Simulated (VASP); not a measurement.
Computed with PBE GGA, VASP's PBE PAW potentials (set 64) (plane waves; VASP 6.6.1).

VASP input:

**KPOINTS**
```
Automatic mesh
0
Gamma
7 7 4
0 0 0
```

### INCAR
```
# general
SYSTEM   =  Er
PREC     =  Accurate
ENCUT    =  300
LREAL    =  F
LASPH    =  T

# electronic loop
EDIFF    =  1E-6
NELM     =  100
ALGO     =  Normal
LMAXMIX  =  6

# smearing
ISMEAR   =  -1
SIGMA    =  0.1

# functional
GGA      =  PE

# spin
ISPIN    =  2
MAGMOM   =  3.0 3.0

# ions
IBRION   =  2
NSW      =  50
ISIF     =  3
EDIFFG   =  -0.01

# output
LWAVE    =  F
LCHARG   =  F
LORBIT   =  11
```

POSCAR:
```
Er
1
    1.7785760000    -3.0805840000     0.0000000000
    1.7785760000     3.0805840000     0.0000000000
    0.0000000000     0.0000000000     5.5855280000
Er
2
Direct
  0.3333330000   0.6666670000   0.2500000000
  0.6666670000   0.3333330000   0.7500000000
```

POTCAR, in this order: Er (PBE.64 set). Program: vasp_std.

What VASP printed:

**OUTCAR**
```
 ion  position               nearest neighbor table
   1  0.333  0.667  0.250-   2 3.47   2 3.47   2 3.47   2 3.47   2 3.47   2 3.47
   2  0.667  0.333  0.750-   1 3.47   1 3.47   1 3.47   1 3.47   1 3.47   1 3.47
  LATTYP: Found a hexagonal cell.
 ALAT       =     3.5571520025
 C/A-ratio  =     1.5702247180
 Subroutine PRICEL returns:
 Original cell was already a primitive cell.
 Subroutine GETGRP returns: Found 24 space group operations
The static configuration has the point symmetry D_3d.
 The point group associated with its full space group is D_6h.
The dynamic configuration has the point symmetry D_3d.
The overall configuration has the point symmetry D_3d.
 Subroutine INISYM returns: Found 24 space group operations
 Subroutine IBZKPT returns following result:
 Found     24 irreducible k-points:

 Following reciprocal coordinates:
            Coordinates               Weight
  0.000000  0.000000  0.000000      1.000000
  0.142857  0.000000  0.000000      6.000000
  0.285714  0.000000  0.000000      6.000000
  0.428571  0.000000  0.000000      6.000000
  0.142857  0.142857  0.000000      6.000000
  0.285714  0.142857  0.000000     12.000000
  0.428571  0.142857  0.000000      6.000000
  0.285714  0.285714  0.000000      6.000000
  0.000000  0.000000  0.250000      2.000000
  0.142857  0.000000  0.250000     12.000000
  0.285714  0.000000  0.250000     12.000000
  0.428571  0.000000  0.250000     12.000000
  0.142857  0.142857  0.250000     12.000000
  0.285714  0.142857  0.250000     24.000000
  0.428571  0.142857  0.250000     12.000000
  0.285714  0.285714  0.250000     12.000000
  0.000000  0.000000  0.500000      1.000000
  0.142857  0.000000  0.500000      6.000000
  0.285714  0.000000  0.500000      6.000000
  0.428571  0.000000  0.500000      6.000000
  0.142857  0.142857  0.500000      6.000000
...
```

### OSZICAR
```
...
DAV:  13    -0.101813026685E+02    0.12666E-05   -0.83550E-06  4216   0.329E-02    0.861E-02
DAV:  14    -0.101812847834E+02    0.17885E-04   -0.10191E-05  3417   0.486E-02    0.113E-01
DAV:  15    -0.101812582315E+02    0.26552E-04   -0.15408E-05  4370   0.750E-02    0.156E-01
DAV:  16    -0.101812824342E+02   -0.24203E-04   -0.27976E-05  3673   0.132E-01    0.103E-01
DAV:  17    -0.101812896591E+02   -0.72249E-05   -0.27640E-06  2754   0.163E-02    0.103E-01
DAV:  18    -0.101812930829E+02   -0.34238E-05   -0.48564E-07  1447   0.156E-02    0.982E-02
DAV:  19    -0.101812964818E+02   -0.33989E-05   -0.47651E-07  1445   0.175E-02    0.912E-02
DAV:  20    -0.101813041221E+02   -0.76403E-05   -0.29687E-06  3112   0.262E-02    0.755E-02
DAV:  21    -0.101813110784E+02   -0.69563E-05   -0.73068E-06  3829   0.380E-02    0.618E-02
DAV:  22    -0.101813138922E+02   -0.28138E-05   -0.23547E-06  2635   0.195E-02    0.546E-02
DAV:  23    -0.101813134479E+02    0.44432E-06   -0.66972E-06  3502   0.586E-02
   4 F= -.10181313E+02 E0= -.99665253E+01  d E =0.204264E-01  mag=     5.1524
       N       E                     dE             d eps       ncg     rms          rms(c)
DAV:   1    -0.103251775317E+02   -0.14386E+00   -0.43367E-01  4078   0.968E+00    0.894E+00
DAV:   2    -0.149541758267E+02   -0.46290E+01   -0.12738E+01  2854   0.424E+01    0.527E+01
DAV:   3    -0.100897298567E+02    0.48644E+01   -0.80995E+00  3184   0.534E+01    0.284E+00
DAV:   4    -0.101721723944E+02   -0.82443E-01   -0.31960E-01  4176   0.468E+00    0.114E+00
DAV:   5    -0.101805396315E+02   -0.83672E-02   -0.41040E-02  5285   0.143E+00    0.922E-01
DAV:   6    -0.101822905795E+02   -0.17509E-02   -0.33916E-03  4883   0.121E+00    0.645E-01
DAV:   7    -0.101816442788E+02    0.64630E-03   -0.96698E-04  4617   0.747E-01    0.520E-01
DAV:   8    -0.101805943746E+02    0.10499E-02   -0.19897E-03  4150   0.969E-01    0.292E-01
DAV:   9    -0.101811315863E+02   -0.53721E-03   -0.15380E-03  5245   0.403E-01    0.349E-01
DAV:  10    -0.101810838483E+02    0.47738E-04   -0.22677E-04  4284   0.145E-01    0.349E-01
DAV:  11    -0.101810098557E+02    0.73993E-04   -0.49462E-05  4645   0.690E-02    0.329E-01
DAV:  12    -0.101810866069E+02   -0.76751E-04   -0.66454E-05  3866   0.182E-01    0.196E-01
DAV:  13    -0.101811023674E+02   -0.15761E-04   -0.69851E-04  4058   0.514E-01    0.236E-01
DAV:  14    -0.101811986616E+02   -0.96294E-04   -0.38215E-04  5345   0.206E-01    0.200E-01
DAV:  15    -0.101811615409E+02    0.37121E-04   -0.79413E-05  4571   0.124E-01    0.746E-02
DAV:  16    -0.101811672410E+02   -0.57001E-05   -0.29057E-05  4951   0.496E-02    0.722E-02
DAV:  17    -0.101811744456E+02   -0.72046E-05   -0.41008E-06  3148   0.266E-02    0.701E-02
DAV:  18    -0.101811939751E+02   -0.19529E-04   -0.25001E-05  4117   0.918E-02    0.407E-02
DAV:  19    -0.101812008361E+02   -0.68610E-05   -0.20114E-05  4429   0.541E-02    0.416E-02
DAV:  20    -0.101811968356E+02    0.40005E-05   -0.90474E-06  4508   0.245E-02    0.362E-02
DAV:  21    -0.101811968035E+02    0.32089E-07   -0.78777E-07  1975   0.839E-03
   5 F= -.10181197E+02 E0= -.99661087E+01  d E =0.205431E-01  mag=     5.1583
       N       E                     dE             d eps       ncg     rms          rms(c)
DAV:   1    -0.102281358781E+02   -0.46939E-01   -0.14222E-01  4079   0.543E+00    0.579E+00
DAV:   2    -0.118017949438E+02   -0.15737E+01   -0.52409E+00  2804   0.288E+01    0.267E+01
DAV:   3    -0.101414663889E+02    0.16603E+01   -0.56157E+00  3209   0.196E+01    0.125E+00
DAV:   4    -0.101775955376E+02   -0.36129E-01   -0.57028E-02  4777   0.221E+00    0.807E-01
DAV:   5    -0.101801497794E+02   -0.25542E-02   -0.52019E-03  5187   0.591E-01    0.778E-01
DAV:   6    -0.101811409367E+02   -0.99116E-03   -0.13461E-03  5160   0.422E-01    0.603E-01
DAV:   7    -0.101814587504E+02   -0.31781E-03   -0.38115E-04  4472   0.483E-01    0.523E-01
DAV:   8    -0.101812041400E+02    0.25461E-03   -0.70631E-04  4158   0.863E-01    0.449E-01
DAV:   9    -0.101816543062E+02   -0.45017E-03   -0.93235E-04  5208   0.229E-01    0.340E-01
DAV:  10    -0.101811665141E+02    0.48779E-03   -0.31285E-04  4920   0.371E-01    0.270E-01
DAV:  11    -0.101811797468E+02   -0.13233E-04   -0.14032E-04  5401   0.886E-02    0.257E-01
DAV:  12    -0.101813030819E+02   -0.12334E-03   -0.79831E-05  4718   0.152E-01    0.227E-01
DAV:  13    -0.101813082125E+02   -0.51306E-05   -0.72314E-05  4902   0.813E-02    0.124E-01
DAV:  14    -0.101813062915E+02    0.19210E-05   -0.43252E-05  4123   0.111E-01    0.397E-02
DAV:  15    -0.101813122738E+02   -0.59823E-05   -0.18013E-05  4682   0.363E-02    0.205E-02
DAV:  16    -0.101813173679E+02   -0.50941E-05   -0.60678E-06  3200   0.365E-02    0.270E-02
DAV:  17    -0.101813174605E+02   -0.92636E-07   -0.27832E-06  2798   0.180E-02
   6 F= -.10181317E+02 E0= -.99664588E+01  d E =0.204224E-01  mag=     5.1561
       N       E                     dE             d eps       ncg     rms          rms(c)
DAV:   1    -0.101843108082E+02   -0.29934E-02   -0.81167E-03  4073   0.139E+00    0.143E+00
DAV:   2    -0.102998698428E+02   -0.11556E+00   -0.41787E-01  2804   0.706E+00    0.852E+00
DAV:   3    -0.101773485120E+02    0.12252E+00   -0.23966E-01  3210   0.595E+00    0.325E-01
DAV:   4    -0.101811217409E+02   -0.37732E-02   -0.33035E-03  4512   0.588E-01    0.193E-01
DAV:   5    -0.101813166996E+02   -0.19496E-03   -0.30946E-04  4978   0.170E-01    0.922E-02
DAV:   6    -0.101813230988E+02   -0.63991E-05   -0.39122E-05  5318   0.571E-02    0.685E-02
DAV:   7    -0.101813208815E+02    0.22173E-05   -0.16917E-05  4739   0.606E-02    0.564E-02
DAV:   8    -0.101813114567E+02    0.94247E-05   -0.22286E-05  5131   0.111E-01    0.256E-02
DAV:   9    -0.101813260383E+02   -0.14582E-04   -0.24781E-05  4419   0.484E-02    0.289E-02
DAV:  10    -0.101813234461E+02    0.25922E-05   -0.27989E-06  2540   0.304E-02    0.302E-02
DAV:  11    -0.101813213307E+02    0.21154E-05   -0.30519E-06  1846   0.393E-02    0.348E-02
DAV:  12    -0.101813232637E+02   -0.19330E-05   -0.35775E-06  2338   0.202E-02    0.227E-02
DAV:  13    -0.101813248827E+02   -0.16190E-05   -0.13051E-06  1936   0.123E-02    0.191E-02
DAV:  14    -0.101813255003E+02   -0.61752E-06   -0.35294E-07  1422   0.907E-03
   7 F= -.10181326E+02 E0= -.99665148E+01  d E =0.204144E-01  mag=     5.1551
       N       E                     dE             d eps       ncg     rms          rms(c)
DAV:   1    -0.102101252931E+02   -0.28800E-01   -0.13259E-01  4153   0.195E+01    0.384E+00
DAV:   2    -0.107637323934E+02   -0.55361E+00   -0.18585E+00  3406   0.174E+01    0.168E+01
DAV:   3    -0.101648896347E+02    0.59884E+00   -0.13499E+00  2959   0.128E+01    0.118E+00
DAV:   4    -0.101668399163E+02   -0.19503E-02   -0.28888E-02  4885   0.343E+00    0.739E-01
DAV:   5    -0.101797383079E+02   -0.12898E-01   -0.40716E-02  4427   0.150E+00    0.117E+00
DAV:   6    -0.101860967771E+02   -0.63585E-02   -0.11749E-02  4220   0.251E+00    0.593E-01
DAV:   7    -0.101828028106E+02    0.32940E-02   -0.33509E-03  4199   0.142E+00    0.476E-01
DAV:   8    -0.101815959196E+02    0.12069E-02   -0.15958E-03  5121   0.552E-01    0.350E-01
DAV:   9    -0.101815368812E+02    0.59038E-04   -0.66467E-04  5316   0.254E-01    0.286E-01
DAV:  10    -0.101814448236E+02    0.92058E-04   -0.16613E-04  4495   0.233E-01    0.228E-01
DAV:  11    -0.101815462534E+02   -0.10143E-03   -0.39297E-04  4789   0.369E-01    0.106E-01
DAV:  12    -0.101817071400E+02   -0.16089E-03   -0.20493E-04  4824   0.359E-01    0.818E-02
DAV:  13    -0.101817662961E+02   -0.59156E-04   -0.12609E-04  4183   0.842E-02    0.794E-02
DAV:  14    -0.101817377327E+02    0.28563E-04   -0.17353E-05  4757   0.368E-02    0.104E-01
DAV:  15    -0.101817600533E+02   -0.22321E-04   -0.34576E-06  3107   0.430E-02    0.727E-02
DAV:  16    -0.101817784447E+02   -0.18391E-04   -0.27692E-05  4096   0.154E-01    0.404E-02
DAV:  17    -0.101817836722E+02   -0.52275E-05   -0.12469E-05  4365   0.356E-02    0.188E-02
DAV:  18    -0.101817836048E+02    0.67452E-07   -0.22378E-06  2567   0.170E-02
   8 F= -.10181784E+02 E0= -.99665936E+01  d E =-.458105E-03  mag=     5.1461
```

**OUTCAR**
```
------------------------ aborting loop because EDIFF is reached ----------------------------------------
  FORCE on cell =-STRESS in cart. coord.  units (eV):
  Direction    XX          YY          ZZ          XY          YZ          ZX
  --------------------------------------------------------------------------------------
  Total       -0.0178689     -0.0178689      0.0145459     -0.0000000     -0.0000000      0.0000000
  in kB       -0.4551641     -0.4551641      0.3705186     -0.0000000     -0.0000000      0.0000000
  external PRESSURE =      -0.1799366 kB  Pullay stress =       0.0000000 kB
  volume of cell :       62.90
      direct lattice vectors                 reciprocal lattice vectors
     1.786680755 -3.094621847  0.000000000     0.279848540 -0.161570630 -0.000000000
     1.786680755  3.094621847  0.000000000     0.279848540  0.161570630 -0.000000000
     0.000000000  0.000000000  5.687946274    -0.000000000 -0.000000000  0.175810381
 POSITION                                       TOTAL-FORCE (eV/Angst)
 -----------------------------------------------------------------------------------
      1.78668      1.03154      1.42199         0.000000     -0.000000      0.000000
      1.78668     -1.03154      4.26596        -0.000000      0.000000     -0.000000
 -----------------------------------------------------------------------------------
    total drift:                                0.000000      0.002264     -0.000020
  FREE ENERGIE OF THE ION-ELECTRON SYSTEM (eV)
  ---------------------------------------------------
  free  energy   TOTEN  =       -10.1817836048 eV

  energy  without entropy=       -9.7514036438  energy(sigma->0) =       -9.96659362

 total charge

# of ion       s       p       d       f       tot
--------------------------------------------------
    1        2.137   5.743   0.390  11.351  19.621
    2        2.137   5.743   0.390  11.351  19.621
--------------------------------------------------
tot          4.275  11.485   0.780  22.702  39.243

 magnetization (x)

# of ion       s       p       d       f       tot
--------------------------------------------------
    1        0.003  -0.011   0.045   2.439   2.474
    2        0.003  -0.011   0.045   2.439   2.474
--------------------------------------------------
tot          0.005  -0.023   0.089   4.877   4.948

 reached required accuracy - stopping structural energy minimisation
```
(Selected blocks of OUTCAR.)

**CONTCAR**
```
Er
   1.00000000000000
     1.7866807549303874   -3.0946218473614162    0.0000000000000000
     1.7866807549303874    3.0946218473614162    0.0000000000000000
     0.0000000000000000    0.0000000000000000    5.6879462741936200
  Er
     2
Direct
     0.3333330000000032    0.6666669999999968    0.2500000000000000
     0.6666669999999968    0.3333330000000032    0.7500000000000000
```

### OUTCAR
```
 val. band max:        2.4055254089   @ k =   0.2857   0.0000   0.2500

 cond. band min:       2.4187759937   @ k =   0.2857   0.2857   0.5000


 Fermi energy:         2.4102300874

 spin component 1

 k-point     1 :       0.0000    0.0000    0.0000
  band No.  band energies     occupation
      1     -47.0883      1.00000
      2     -47.0420      1.00000
      3     -21.4749      1.00000
      4     -21.0183      1.00000
      5     -21.0183      1.00000
      6     -20.9279      1.00000
      7     -20.9279      1.00000
      8     -20.8397      1.00000
      9      -2.9057      1.00000
     10      -0.4267      1.00000
     11      -0.3388      1.00000
     12      -0.2429      1.00000
     13      -0.2377      1.00000
     14       0.2177      1.00000
     15       0.2857      1.00000
     16       0.2857      1.00000
     17       0.3135      1.00000
     18       0.3135      1.00000
     19       0.3485      1.00000
     20       0.4851      1.00000
     21       0.5810      1.00000
     22       0.5810      1.00000
     23       0.6479      1.00000
     24       0.6480      1.00000
     25       3.3888      0.00006
     26       4.7865      0.00000
     27       4.7865      0.00000
     28       5.0208      0.00000
     29       5.4873      0.00000

 k-point     2 :       0.1429    0.0000    0.0000
  band No.  band energies     occupation
      1     -47.0817      1.00000
      2     -47.0394      1.00000
      3     -21.4364      1.00000
      4     -21.0992      1.00000
      5     -21.0446      1.00000
      6     -21.0120      1.00000
      7     -20.9394      1.00000
      8     -20.8566      1.00000
      9      -2.4319      1.00000
     10      -0.4176      1.00000
     11      -0.3334      1.00000
     12      -0.2639      1.00000
     13      -0.2614      1.00000
     14       0.2800      1.00000
     15       0.2973      1.00000
     16       0.3129      1.00000
     17       0.3203      1.00000
...
```

At this cut-off the stress carries a Pulay error, which pulls relaxed volumes low. Energy and stress use the plane-wave basis of the starting cell.

The structure is a typed hcp Er crystal, run ferromagnetic without spin–orbit coupling or a Hubbard U. Plain PBE leaves partly filled minority-spin 4f bands at the Fermi level, whereas real erbium has a localised 4f shell away from it. This run relaxes the cell, but ends at a higher energy than it had in the starting cell: the electrons switched to a higher state on the way. The final moment, the large electronic entropy and the relaxed cell belong to that higher PBE state, not to the PBE ground state. Symmetry was kept, so distortions that lower it aren't found. The run is one of a series of settings (EDIFFG = -0.01, IBRION = 2, ISIF = 3, NSW = 50 against the base run), some of them coarse on purpose.
